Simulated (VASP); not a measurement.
Consider the following.

```xyz
5
Lattice="3.8156 0.0000 0.0000 0.0000 3.8156 0.0000 0.0000 0.0000 3.8156" Properties=species:S:1:pos:R:3 pbc="T T T"
Sr     0.0000     0.0000     0.0000
V      1.9078     1.9078     1.9078
O      1.9078     0.0000     1.9078
O      0.0000     1.9078     1.9078
O      1.9078     1.9078     0.0000
```

Calculation: PBEsol GGA, VASP's PBE PAW potentials (set 64) (plane waves; VASP 6.6.1). Run with 600 eV cut-off, 12×12×12 Γ-centred mesh, first-order Methfessel-Paxton smearing of 0.10 eV, potentials Sr_sv V_sv O.

Stress in GPa, positive for a compressed cell; the cube axes lie along x, y and z, and the ions stay on their sites.

```
strain                        σxx    σyy    σzz
--------------------------  -----  -----  -----
none                        -0.29  -0.29  -0.29
εxx = +0.5 %, εyy = +0.5 %  -2.62  -2.62  -1.41
εxx = -0.5 %, εyy = -0.5 %   2.20   2.20   0.89
εxx = +1.0 %, εyy = +1.0 %  -4.81  -4.81  -2.50
εxx = -1.0 %, εyy = -1.0 %   4.83   4.83   2.12
εxx = +1.5 %, εyy = +1.5 %  -6.87  -6.87  -3.56
εxx = -1.5 %, εyy = -1.5 %   7.63   7.63   3.41
εxx = +2.0 %, εyy = +2.0 %  -8.80  -8.80  -4.57
εxx = -2.0 %, εyy = -2.0 %  10.60  10.60   4.76
```

Problem. Fit C11 and C12 to these rows, and predict the stress for εxx = +3.0 %, εyy = +3.0 %.

Solution. Least squares on Δσ_i = −C11 ε_i − C12 (ε_j + ε_k) over all components shown gives C11 = 368 GPa and C12 = 116 GPa, and so σxx, σyy, σzz = -14.81, -14.81, -7.27 GPa. The run gave -12.30, -12.30, -6.50 GPa; the difference holds the non-linear terms and numerical noise.

Left out are shears, moved atoms, failed runs and, from the fit, strains over 2.0 %.

The compound is SrVO3 in the cubic perovskite structure. The run is not spin-polarised, so no magnetic state was tried. The electron count is odd and the run is not spin-polarised, which forces a metal.
